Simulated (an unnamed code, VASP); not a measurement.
**Ni4Cl (Cl/Ni(111)): VASP beside the unnamed code**

One calculation is typed for both programs; each brings its own data sets. How far apart do they land? Of the first pair: The structure shown is the start of the unnamed-code relaxation below; VASP solves that cell, so the two are compared at the walk's first step.

Calculated with the unnamed code; plane waves, with VASP 6.6.1 beside it; PBE.

## 1. Set-up

The cell holds 5 atoms: 4 Ni and 1 Cl. Its edges and angles: a = 2.489 Å, b = 2.489 Å, c = 25.894 Å, α = 90.0°, β = 90.0°, γ = 60.0°. Vacuum lies along c.

## 2. The unnamed code: relaxation, PBE

The unnamed code runs on its default PAW (the set named soft_2) files.

The two programs are compared at the cell with which this relaxation starts, whose forces are those of its first step.

Contents of input.yaml:

```yaml
crystal:
  lattice:
    - [2.4890158698, 0.0, 0.0]
    - [1.2445079349, 2.1555509736, 0.0]
    - [0.0, 0.0, 25.8942461607]
  atoms:
    - { symbol: Ni, position: [0.0, 0.0, 0.3475675617], spin: 0.7 }
    - { symbol: Ni, position: [0.3333333333, 0.3333333333, 0.4260511342], spin: 0.72 }
    - { symbol: Ni, position: [0.6666666667, 0.6666666667, 0.5042736981], spin: 0.72 }
    - { symbol: Ni, position: [0.0, 0.0, 0.5817109384], spin: 0.7 }
    - { symbol: Cl, position: [0.3333333333, 0.3333333333, 0.6524324383] }
magnetization:
  spin_polarized: true
kpoints:
  mp_grid: { grid: [12, 12, 1] }
hamiltonian:
  xc: pbe
scf:
  occupations: { method: fermi_dirac, width: 0.1 }
  convergence: { dr2_threshold: 1.0e-08 }
efield:
  axis: 3
  dipole_correction: true
  ramp_position: 0.97
  ramp_width: 0.06
relax:
  f_tol: 0.02
  max_steps: 60
  constraints: [{ sites: [0, 1] }]
output:
  write_potential: true
  write_density: true
  volumetric_format: npy
```

Launch:

```bash
$ dft run input.yaml --threads 4 --pin off --max-ram 6144MiB --backend cpu --events-out ev --progress --plain --runs-dir out
```

Numbers of over 12 decimals in the logs are rounded to 6 here.

Output:

```text
Engine: dft, aarch64-unknown-linux-gnu
Pseudopotentials: kind: paw
Pseudopotential: Ni, paw, valence charge 18, recommended cutoff 420 eV (normal), Ni.paw
Pseudopotential: Cl, paw, valence charge 7, recommended cutoff 420 eV (normal), Cl.paw
Functional definition: PBE
  parameter kappa = 0.804
  parameter beta = 0.066725
  exchange = pbe_x(kappa = kappa, mu = beta*pi^2/3)
  correlation = pbe_c(beta = beta)
Crystal: 5 atoms, lattice volume = 138.928 Å³
Basis set: ecut = 420 eV, 2589 PW (Γ), exchange–correlation on 36×36×360 points (8 copies of the dense FFT grid, shifted against one another)
Bands: 50, of which v1, the nominal top of the filled ones, is band 40 counted from 1 (39 counted from 0)
Symmetry: 6 space group operations
k-points: 19 of 144 (time reversal used)
Non-local potential: Ni, projectors of the file, l = 0: 3, l = 1: 2, l = 2: 3, l = 3: 1
Non-local potential: Cl, projectors of the file, l = 0: 2, l = 1: 2, l = 2: 2
PAW form: soft (Blöchl's): semilocal exchange-correlation on the pseudo side does not see the compensation charge
PAW one-centre angular grid: Ni, 590 points (default); XC on 64 Gauss nodes
PAW one-centre angular grid: Cl, 110 points (default); XC on 64 Gauss nodes
Initial density: superposition of atomic densities (neutral atoms: chi_scale 0, normalization atom)
Starting moments: Σ|m| = 2.84 μB on 4 of 5 sites
Initial wavefunctions: pseudopotential atomic-orbital guess
Functional: x = pbe(κ = 0.804, μ = 0.219515), c = pbe(β = 0.066725)
SCF iter   1: F=—  HF=-24431.507986 eV  |F-HF|=—  |Δ(HF+E_count)|=         —  Δρ=2.25e-2 (↑1.58e-2 ↓2.25e-2)  dr2=3.47e1  dr2_m=8.79e-2  M=2.726 μB ∫|m|=2.867 μB  β_m=1.00  ethr=3.10e-3  p=-0.000 e·Å  D=-2.90e-7 V/Å  ΔV_dip=0.00 eV  dr2_dipole=1.18e1  V_vac-E_F(+/−)=6.65/6.65 eV  ⟨swp⟩=11.3  Hψ=10122  notcnv=0  defer=33
Mixer restart at iter 1: flushing history
efield: sawtooth ramp at fractional position 0.9700 (set: `efield.ramp_position`, or a place that a band, a saddle search or an elastic batch's reference lends), width 0.0600; the density the first Hamiltonian is built on has a dipole p = -0.000 e·Å; the dipole correction subtracts the counter field D = -2.90e-7 V/Å, which shifts the + side's vacuum level by +0.00 eV against the − side's; the planar-averaged density in the ramp window peaks in size at 5.0e-6 e/Å³
preconditioner: auto → LDOS  [metal: Δε(μ)=0.005 eV  Ē_g=8.448 eV  σ=0.100 eV  W_gap=0.01  n_scr=20 (ndim 8)  ℏωp=21.6 eV  f_vac=0.569  D(μ)=8.22/eV (n_scr^D=104)]
spin=Collinear: LDOS preconditioning applied to the charge; magnetization (m = ρ↑ − ρ↓) channel mixes plain (no charge-response kernel on spin).
SCF iter   2: F=—  HF=-24432.022845 eV  |F-HF|=—  |Δ(HF+E_count)|=   5.15e-1  Δρ=2.19e-2 (↑2.19e-2 ↓1.84e-2)  dr2=1.04e1  dr2_m=9.66e-3  M=2.731 μB ∫|m|=3.004 μB  β_m=0.33  ethr=3.10e-3  p=0.018 e·Å  D=2.35e-2 V/Å  ΔV_dip=-0.61 eV  dr2_dipole=3.51e0  V_vac-E_F(+/−)=5.53/6.14 eV  ⟨swp⟩=2.7  Hψ=3288  notcnv=0  defer=68
density mixer auto → msr1: a metal under ldos (density of states about μ 3.23 of a free-electron gas's, 20 screened modes)
SCF iter   3: F=—  HF=-24434.432211 eV  |F-HF|=—  |Δ(HF+E_count)|=    2.41e0  Δρ=5.55e-3 (↑5.55e-3 ↓4.70e-3)  dr2=1.26e0  dr2_m=5.34e-3  M=2.795 μB ∫|m|=3.135 μB  β_m=0.35  ethr=3.10e-3  p=0.030 e·Å  D=3.95e-2 V/Å  ΔV_dip=-1.02 eV  dr2_dipole=4.75e-1  V_vac-E_F(+/−)=4.64/5.66 eV  ⟨swp⟩=2.9  Hψ=3079  notcnv=0  defer=65
SCF iter   4: F=—  HF=-24435.517598 eV  |F-HF|=—  |Δ(HF+E_count)|=    1.09e0  Δρ=5.21e-3 (↑4.54e-3 ↓5.21e-3)  dr2=6.68e-2  dr2_m=9.40e-3  M=2.799 μB ∫|m|=3.171 μB  β_m=0.67  ethr=1.59e-3  p=0.038 e·Å  D=4.99e-2 V/Å  ΔV_dip=-1.29 eV  dr2_dipole=3.00e-8  V_vac-E_F(+/−)=4.12/5.41 eV  ⟨swp⟩=2.5  Hψ=2514  notcnv=0  defer=56
SCF iter   5: F=—  HF=-24436.032583 eV  |F-HF|=—  |Δ(HF+E_count)|=         —  Δρ=5.36e-3 (↑2.25e-3 ↓5.36e-3)  dr2=4.68e-2  dr2_m=8.33e-3  M=2.728 μB ∫|m|=3.077 μB  β_m=0.67  ethr=8.45e-5  p=0.030 e·Å  D=3.90e-2 V/Å  ΔV_dip=-1.01 eV  dr2_dipole=1.37e-3  V_vac-E_F(+/−)=4.06/5.07 eV  ⟨swp⟩=3.0  Hψ=4230  notcnv=0  defer=68
SCF iter   6: F=—  HF=-24436.032256 eV  |F-HF|=—  |Δ(HF+E_count)|=   3.27e-4  Δρ=3.03e-3 (↑2.45e-3 ↓3.03e-3)  dr2=3.64e-2  dr2_m=1.02e-3  M=2.710 μB ∫|m|=3.048 μB  β_m=0.58  ethr=5.92e-5  p=0.034 e·Å  D=4.48e-2 V/Å  ΔV_dip=-1.16 eV  dr2_dipole=9.35e-3  V_vac-E_F(+/−)=4.04/5.20 eV  ⟨swp⟩=2.3  Hψ=3542  notcnv=0  defer=66
SCF iter   7: F=—  HF=-24436.026401 eV  |F-HF|=—  |Δ(HF+E_count)|=   5.86e-3  Δρ=1.75e-3 (↑1.17e-3 ↓1.75e-3)  dr2=6.14e-3  dr2_m=4.39e-4  M=2.712 μB ∫|m|=3.054 μB  β_m=0.50  ethr=4.61e-5  p=0.031 e·Å  D=4.00e-2 V/Å  ΔV_dip=-1.03 eV  dr2_dipole=1.74e-5  V_vac-E_F(+/−)=4.06/5.09 eV  ⟨swp⟩=2.0  Hψ=3223  notcnv=0  defer=66
[...]
SCF iter   9: F=—  HF=-24436.239791 eV  |F-HF|=—  |Δ(HF+E_count)|=   1.36e-9  Δρ=1.48e-6 (↑1.48e-6 ↓1.41e-6)  dr2=1.11e-8  dr2_m=7.45e-10  M=2.667 μB ∫|m|=3.071 μB  β_m=0.57  ethr=2.37e-11  p=-0.018 e·Å  D=-2.36e-2 V/Å  ΔV_dip=0.61 eV  dr2_dipole=2.93e-9  V_vac-E_F(+/−)=5.70/5.09 eV  ⟨swp⟩=2.0  Hψ=2722  notcnv=0  defer=71
SCF iter  10: F=—  HF=-24436.239791 eV  |F-HF|=—  |Δ(HF+E_count)|=  3.09e-10  Δρ=6.79e-7 (↑6.79e-7 ↓2.88e-7)  dr2=1.72e-9  dr2_m=1.89e-10  M=2.667 μB ∫|m|=3.071 μB  β_m=0.56  ethr=1.40e-11  p=-0.018 e·Å  D=-2.36e-2 V/Å  ΔV_dip=0.61 eV  dr2_dipole=2.35e-10  V_vac-E_F(+/−)=5.70/5.08 eV  ⟨swp⟩=2.0  Hψ=2675  notcnv=0  defer=71
SCF iter  11: F=—  HF=-24436.239791 eV  |F-HF|=—  |Δ(HF+E_count)|=   1.14e-9  Δρ=4.32e-7 (↑2.53e-7 ↓4.32e-7)  dr2=6.45e-10  dr2_m=3.33e-11  M=2.667 μB ∫|m|=3.071 μB  β_m=0.51  ethr=2.17e-12  p=-0.018 e·Å  D=-2.36e-2 V/Å  ΔV_dip=0.61 eV  dr2_dipole=1.42e-10  V_vac-E_F(+/−)=5.70/5.08 eV  ⟨swp⟩=2.5  Hψ=3217  notcnv=0  defer=71
SCF iter  12: F=—  HF=-24436.239791 eV  |F-HF|=—  |Δ(HF+E_count)|=  2.91e-10  Δρ=1.41e-7 (↑1.41e-7 ↓1.23e-7)  dr2=3.34e-10  dr2_m=1.35e-11  M=2.667 μB ∫|m|=3.071 μB  β_m=0.52  ethr=1.00e-12  p=-0.018 e·Å  D=-2.36e-2 V/Å  ΔV_dip=0.61 eV  dr2_dipole=1.13e-10  V_vac-E_F(+/−)=5.70/5.08 eV  ⟨swp⟩=1.7  Hψ=2315  notcnv=0  defer=71
SCF iter  13: F=—  HF=-24436.239791 eV  |F-HF|=—  |Δ(HF+E_count)|=  2.07e-10  Δρ=1.48e-6 (↑2.35e-7 ↓1.48e-6)  dr2=1.48e-8  dr2_m=5.11e-10  M=2.667 μB ∫|m|=3.071 μB  β_m=0.53  ethr=1.00e-12  p=-0.018 e·Å  D=-2.36e-2 V/Å  ΔV_dip=0.61 eV  dr2_dipole=4.18e-9  V_vac-E_F(+/−)=5.70/5.08 eV  ⟨swp⟩=1.0  Hψ=1901  notcnv=0  defer=71
SCF iter  14: F=-24436.239791 eV  HF=-24436.239791 eV  |F-HF|=4.69e-9  |Δ(HF+E_count)|=  1.20e-10  Δρ=7.51e-7 (↑1.02e-7 ↓7.51e-7)  dr2=3.77e-9  dr2_m=1.39e-10  M=2.667 μB ∫|m|=3.071 μB  ethr=1.00e-12  p=-0.018 e·Å  D=-2.36e-2 V/Å  ΔV_dip=0.61 eV  dr2_dipole=1.04e-9  V_vac-E_F(+/−)=5.70/5.08 eV  ⟨swp⟩=5.3  Hψ=9322  notcnv=0
SCF 13 converged in 14 iterations: F = -24436.239791 eV  dr2 = 3.77e-9
relax step  13: F+E_penalty+E_count = -24436.23979103 eV  Δ(F+E_penalty+E_count) = -2.129e-5 eV  max|allowed force component| = 2.769e-3 eV/Å  Δτ_max = 0.0289 Å  (14 SCF iters, accepted)
NSCF: frozen V_eff on 19 k-points
the band table was solved once a step of the walk had ended and its energy, with any forces and stress, was formed, with the checks that follow a solve (9822 applications of the Hamiltonian). They found nothing against the state; the energy, forces and stress were not computed again (output.eigenvalues in the input reference)
WARN: The output density's exchange-correlation potential varies sharply where the density is thin. Do not read a vacuum level from v_tot or v_xc, or from such a field of the output density. On a cell that repeats whose density bears no net charge and no dipole along the vacuum's axis use v_es (v_loc + v_h of the components); under efield.dipole_correction with no amplitude use v_es + v_field, which holds any externa [...]
SCF converged after 14 iterations
Magnetization: 2.6670 μB (40.8335 up, 38.1665 down)
Absolute magnetization: 3.0740 μB (∫|ρ↑−ρ↓|, with the PAW one-centre terms)
Spin contamination: 0.0718 ħ² per cell (⟨S²⟩ above its minimum at these occupations)
Per-site moments (μB) at R_I (Å): [(0.694579, 1.026719), (0.714936, 1.024425), (0.720282, 1.017320), (0.705674, 1.017320), (-0.000384102, 1.026719)]
Free energy (F): -24436.239791 eV
Harris-Foulkes:  -24436.239791 eV  (|F-HF|=4.69e-9)
Internal energy: -24435.982944 eV  (E = F + TS)
E sigma→0 (E₀):  -24436.111367 eV
Entropy (-TS):   -0.256847 eV (-51.369 meV/atom)
Fermi energy:    3.629675 eV
Dipole field:    D = -0.023655 V/Å  (p = -0.018162 e·Å, saw-weighted, corrected)
Work function:   Φ+ = 5.6968 eV   Φ− = 5.0843 eV
Levels:          The Fermi level and band energies are counted from a zero that moves with the ramp; work functions are not
--- Per-component energies (eV) ---
  E_band       = -2198.967878
  E_kinetic    = 1289.308685
  E_local      = -192280.775159  (includes V_loc(G=0)·N_el)
  E_nonlocal   = 2576.610234
  E_hartree    = 94438.582450
  E_xc         = -444.058805
  E_vxc        = -556.314186  (∫ρ·V_xc dr)
  E_paw        = -7181.587654  (= ΣΔE_a)
  E_vpaw       = -2104.367752  (= ΣTr[D̂ρ^β])
  E_aug_tail   = 0.002289  (compensation charges beyond the density's cutoff)
  E_efield     = 0.000215  (sawtooth field / dipole correction)
  E_vefield    = -0.598232  (∫n·V_field dr)
  E_ewald      = 77165.934802
  E_smearing   = -0.256847  (= −TS)
  E_closure    = 0.000000  (closes the sum)
  Σ components = -24436.239791   (vs F -24436.239791, Δ=0.00e0)
--- Forces (eV/Å), atoms counted from 1 ---
  atom   1  Ni     0.00000000     0.00000000     0.14137674
  atom   2  Ni    -0.00000000    -0.00000000    -0.13955226
  atom   3  Ni     0.00000000     0.00000000    -0.00276938
  atom   4  Ni     0.00000000    -0.00000000     0.00075257
  atom   5  Cl     0.00000000    -0.00000000     0.00020720
  max |Σ_I F_I| component: 1.49e-5 eV/Å
--- Band table (eV; the first three rows and the last of 38) ---
  k-point 0 ↑: bands = [... 36 lower, 2.4683, 2.8457, 2.8457, 3.0021, 3.0021, 3.0612, 4.0098, 6.3824, ... 6 higher]
  k-point 1 ↑: bands = [... 36 lower, 2.4845, 2.5347, 2.7016, 2.8430, 3.0058, 3.6932, 4.7190, 5.4544, ... 6 higher]
  k-point 2 ↑: bands = [... 36 lower, 2.3456, 2.4951, 2.8354, 3.0142, 3.0271, 3.2856, 4.5497, 5.4866, ... 6 higher]
  k-point 18 ↓: bands = [... 36 lower, 3.5713, 3.7051, 3.7083, 3.7200, 8.6674, 8.9064, 8.9183, 9.6481, ... 6 higher]
--- Relaxed structure (13 steps of the walk, 13 accepted, 0 SCFs on fresh bases) ---
  F+E_penalty+E_count = -24436.23979103 eV   max|allowed force component| = 2.769e-3 eV/Å
  atoms:
    - { symbol: Ni, position: [-1.4802973661453342e-17, -1.4802973661453342e-17, 0.3475675617] }
    - { symbol: Ni, position: [0.333333, 0.333333, 0.426051] }
    - { symbol: Ni, position: [0.666667, 0.666667, 0.504272] }
    - { symbol: Ni, position: [-1.4843066301057112e-17, -1.4819010717294848e-17, 0.581675] }
    - { symbol: Cl, position: [0.333333, 0.333333, 0.721497] }
```

Run time: 3.8 min. Hardware: 4 threads of Arm Neoverse N1, shared host; peak memory 0.72 GiB.

(Continued in part 2 of 3.)

[Lines on the potential files, build, host, timing and source positions are cut from VASP's logs without a mark.]

[Logs are printed without paths, hosts, clocks, repeated set-up lines and the standing remarks that a program may print on its own settings, such as how far it seeks lower states.]

[Hosts, paths, dates, database ids (printed as entryN), source tags and the programs' standing remarks are cut or masked in the printed files.]

[VASP runs that did not converge can be left out without a line of their own.]
